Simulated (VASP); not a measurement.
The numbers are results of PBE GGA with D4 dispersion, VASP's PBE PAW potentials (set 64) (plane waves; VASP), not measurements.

The input files of a VASP run:

KPOINTS:
```
Automatic mesh
0
Gamma
6 6 4
0 0 0
```

INCAR:
```
! general
SYSTEM =CdI2
PREC   =Accurate
ENCUT  =520
LREAL  =.FALSE.
LASPH  =.TRUE.

! electronic loop
EDIFF  =1E-7
NELM   =100
ALGO   =Normal
LMAXMIX=4

! smearing
ISMEAR =0
SIGMA  =0.05

! functional
GGA    =PE
IVDW   =13

! ions
IBRION =2
NSW    =30
ISIF   =4
EDIFFG =-0.01

! output
LWAVE  =.FALSE.
LCHARG =.FALSE.
```

**POSCAR**
```
CdI2
1.0
  2.1414932139  -3.7091753414   0.0000000000
  2.1414932139   3.7091753414   0.0000000000
  0.0000000000   0.0000000000   6.9499967010
Cd I
1 2
direct
  0.0000000000   0.0000000000   0.0000000000
  0.3333330000   0.6666670000   0.2517729459
  0.6666670000   0.3333330000   0.7482270541
```

POTCAR, in this order: Cd I (PBE.64 set). Program: vasp_std.

Output of the run:

**OUTCAR**
```
 ion  position               nearest neighbor table
   1  0.000  0.000  0.000-   2 3.03   3 3.03   3 3.03   2 3.03   3 3.03   2 3.03
   2  0.333  0.667  0.252-   1 3.03   1 3.03   1 3.03
   3  0.667  0.333  0.748-   1 3.03   1 3.03   1 3.03
  LATTYP: Found a hexagonal cell.
 ALAT       =     4.2829866797
 C/A-ratio  =     1.6226986495
 Subroutine PRICEL returns:
 Original cell was already a primitive cell.
 Subroutine GETGRP returns: Found 12 space group operations
The static configuration has the point symmetry D_3d.
The dynamic configuration has the point symmetry D_3d.
 Subroutine INISYM returns: Found 12 space group operations
 Subroutine IBZKPT returns following result:
 Found     24 irreducible k-points:

 Following reciprocal coordinates:
            Coordinates               Weight
  0.000000  0.000000  0.000000      1.000000
  0.166667  0.000000  0.000000      6.000000
  0.333333  0.000000  0.000000      6.000000
  0.500000  0.000000  0.000000      3.000000
  0.166667  0.166667  0.000000      6.000000
  0.333333  0.166667  0.000000     12.000000
  0.333333  0.333333  0.000000      2.000000
  0.000000  0.000000  0.250000      2.000000
  0.166667  0.000000  0.250000      6.000000
  0.000000  0.166667  0.250000      6.000000
  0.333333  0.000000  0.250000      6.000000
  0.000000  0.333333  0.250000      6.000000
  0.500000  0.000000  0.250000      6.000000
  0.166667  0.166667  0.250000     12.000000
  0.333333  0.166667  0.250000     12.000000
 -0.166667  0.500000  0.250000     12.000000
  0.333333  0.333333  0.250000      4.000000
  0.000000  0.000000  0.500000      1.000000
  0.166667  0.000000  0.500000      6.000000
  0.333333  0.000000  0.500000      6.000000
  0.500000  0.000000  0.500000      3.000000
  0.166667  0.166667  0.500000      6.000000
...
```

**OSZICAR**
```
       N       E                     dE             d eps       ncg     rms          rms(c)
DAV:   1     0.165202702319E+03    0.16520E+03   -0.11693E+04   816   0.130E+03
DAV:   2     0.360949479489E+01   -0.16159E+03   -0.15835E+03  1047   0.279E+02
DAV:   3    -0.571112675984E+01   -0.93206E+01   -0.93086E+01   914   0.684E+01
DAV:   4    -0.586223410967E+01   -0.15111E+00   -0.15109E+00  1289   0.814E+00
DAV:   5    -0.586278849001E+01   -0.55438E-03   -0.55437E-03  1059   0.488E-01    0.612E+00
DAV:   6    -0.553773585417E+01    0.32505E+00   -0.73459E-01   845   0.871E+00    0.517E+00
DAV:   7    -0.551224482370E+01    0.25491E-01   -0.22560E-01   923   0.306E+00    0.218E+00
DAV:   8    -0.551205359847E+01    0.19123E-03   -0.26971E-02   885   0.196E+00    0.396E-01
DAV:   9    -0.551196892158E+01    0.84677E-04   -0.30566E-03  1011   0.625E-01    0.116E-01
DAV:  10    -0.551198532409E+01   -0.16403E-04   -0.34692E-04   886   0.200E-01    0.377E-02
DAV:  11    -0.551199874943E+01   -0.13425E-04   -0.32518E-05  1018   0.491E-02    0.171E-02
DAV:  12    -0.551199906755E+01   -0.31812E-06   -0.20194E-06  1048   0.109E-02    0.109E-02
DAV:  13    -0.551199867550E+01    0.39204E-06   -0.16672E-06   993   0.112E-02    0.137E-03
DAV:  14    -0.551199863043E+01    0.45076E-07   -0.16041E-07   688   0.438E-03
   1 F= -.65466857E+01 E0= -.65466857E+01  d E =-.654669E+01
       N       E                     dE             d eps       ncg     rms          rms(c)
DAV:   1    -0.551337461656E+01   -0.13759E-02   -0.64974E-02   817   0.140E+00    0.111E-01
DAV:   2    -0.551352023632E+01   -0.14562E-03   -0.25786E-03   989   0.286E-01    0.527E-02
DAV:   3    -0.551349289793E+01    0.27338E-04   -0.39534E-05   977   0.490E-02    0.338E-02
DAV:   4    -0.551348085899E+01    0.12039E-04   -0.17315E-05   944   0.321E-02    0.752E-03
DAV:   5    -0.551348113042E+01   -0.27143E-06   -0.22831E-06   940   0.116E-02    0.455E-03
DAV:   6    -0.551348126867E+01   -0.13825E-06   -0.73904E-08   628   0.228E-03    0.223E-03
DAV:   7    -0.551348136385E+01   -0.95177E-07   -0.60112E-08   619   0.169E-03
   2 F= -.65481753E+01 E0= -.65481753E+01  d E =-.148965E-02
       N       E                     dE             d eps       ncg     rms          rms(c)
DAV:   1    -0.551403958154E+01   -0.55831E-03   -0.58478E-01   817   0.419E+00    0.336E-01
DAV:   2    -0.551533679537E+01   -0.12972E-02   -0.23128E-02   989   0.856E-01    0.157E-01
DAV:   3    -0.551508700823E+01    0.24979E-03   -0.35086E-04   966   0.147E-01    0.100E-01
DAV:   4    -0.551497324674E+01    0.11376E-03   -0.15646E-04   929   0.967E-02    0.217E-02
DAV:   5    -0.551497403700E+01   -0.79025E-06   -0.19751E-05   950   0.346E-02    0.136E-02
DAV:   6    -0.551497489513E+01   -0.85813E-06   -0.64034E-07   958   0.640E-03    0.680E-03
DAV:   7    -0.551497553800E+01   -0.64287E-06   -0.54291E-07   883   0.471E-03    0.670E-04
DAV:   8    -0.551497562566E+01   -0.87663E-07   -0.50806E-08   692   0.151E-03
   3 F= -.65496672E+01 E0= -.65496672E+01  d E =-.298154E-02
       N       E                     dE             d eps       ncg     rms          rms(c)
DAV:   1    -0.551501208628E+01   -0.36548E-04   -0.16301E-02   818   0.701E-01    0.553E-02
DAV:   2    -0.551504767782E+01   -0.35592E-04   -0.65740E-04   987   0.144E-01    0.269E-02
DAV:   3    -0.551504010588E+01    0.75719E-05   -0.10226E-05   972   0.251E-02    0.171E-02
DAV:   4    -0.551503616967E+01    0.39362E-05   -0.43692E-06   937   0.161E-02    0.385E-03
DAV:   5    -0.551503595337E+01    0.21629E-06   -0.58788E-07   883   0.592E-03    0.226E-03
DAV:   6    -0.551503593991E+01    0.13462E-07   -0.18399E-08   468   0.112E-03
   4 F= -.65497323E+01 E0= -.65497323E+01  d E =-.304666E-02
       N       E                     dE             d eps       ncg     rms          rms(c)
DAV:   1    -0.551569125465E+01   -0.65530E-03   -0.48448E-02   816   0.154E+00    0.158E-01
DAV:   2    -0.551532227805E+01    0.36898E-03   -0.10285E-03   836   0.265E-01    0.783E-02
DAV:   3    -0.551515156567E+01    0.17071E-03   -0.17936E-04   934   0.108E-01    0.390E-02
DAV:   4    -0.551512305641E+01    0.28509E-04   -0.63894E-05   949   0.632E-02    0.107E-02
DAV:   5    -0.551512381597E+01   -0.75956E-06   -0.49530E-06   916   0.192E-02    0.577E-03
DAV:   6    -0.551512397916E+01   -0.16319E-06   -0.23254E-07   818   0.313E-03    0.213E-03
DAV:   7    -0.551512403402E+01   -0.54861E-07   -0.71896E-08   687   0.216E-03
   5 F= -.65499835E+01 E0= -.65499835E+01  d E =-.251183E-03
       N       E                     dE             d eps       ncg     rms          rms(c)
DAV:   1    -0.551890978388E+01   -0.37858E-02   -0.33729E-01   816   0.407E+00    0.418E-01
DAV:   2    -0.551633276034E+01    0.25770E-02   -0.71532E-03   836   0.679E-01    0.206E-01
DAV:   3    -0.551514512673E+01    0.11876E-02   -0.12183E-03   950   0.278E-01    0.103E-01
DAV:   4    -0.551493726830E+01    0.20786E-03   -0.44964E-04   941   0.171E-01    0.280E-02
DAV:   5    -0.551494276735E+01   -0.54990E-05   -0.37761E-05   925   0.532E-02    0.153E-02
DAV:   6    -0.551494390903E+01   -0.11417E-05   -0.17016E-06   893   0.850E-03    0.563E-03
DAV:   7    -0.551494435557E+01   -0.44654E-06   -0.51069E-07   921   0.563E-03    0.111E-03
DAV:   8    -0.551494438960E+01   -0.34031E-07   -0.52779E-08   575   0.156E-03
   6 F= -.65502603E+01 E0= -.65502603E+01  d E =-.527995E-03
```

### OUTCAR
```
------------------------ aborting loop because EDIFF is reached ----------------------------------------
  Edisp (eV):   -1.03532
  FORCE on cell =-STRESS in cart. coord.  units (eV):
  Direction    XX          YY          ZZ          XY          YZ          ZX
  --------------------------------------------------------------------------------------
  Total      -0.34670    -0.34670    -0.34777    -0.00000    -0.00000     0.00000
  in kB      -5.03099    -5.03099    -5.04660    -0.00000    -0.00000     0.00000
  external pressure =       -5.04 kB  Pullay stress =        0.00 kB
  volume of cell :      110.41
      direct lattice vectors                 reciprocal lattice vectors
     2.136934813 -3.701279912  0.000000000     0.233979996 -0.135088405 -0.000000000
     2.136934813  3.701279912 -0.000000000     0.233979996  0.135088405 -0.000000000
     0.000000000 -0.000000000  6.979679175     0.000000000  0.000000000  0.143273061
  FREE ENERGIE OF THE ION-ELECTRON SYSTEM (eV)
  ---------------------------------------------------
  free  energy   TOTEN  =        -6.5502603218 eV

  energy  without entropy=       -6.5502603218  energy(sigma->0) =       -6.55026032

 reached required accuracy - stopping structural energy minimisation
```
(Selected blocks of OUTCAR.)

**CONTCAR**
```
CdI2
   1.00000000000000
     2.1369348127481662   -3.7012799123319993    0.0000000000000000
     2.1369348127481662    3.7012799123319993   -0.0000000000000000
     0.0000000000000000   -0.0000000000000000    6.9796791747793154
  Cd              I
     1     2
Direct
     0.0000000000000000    0.0000000000000000    0.0000000000000000
     0.3333330000000032    0.6666669999999968    0.2476522819767355
     0.6666669999999968    0.3333330000000032    0.7523477180232646
```

The compound is CdI2 in the 1T layered structure. This cell is one point of a volume scan, at 1.03 of the reference volume. Symmetry was kept, so distortions that lower it aren't found.
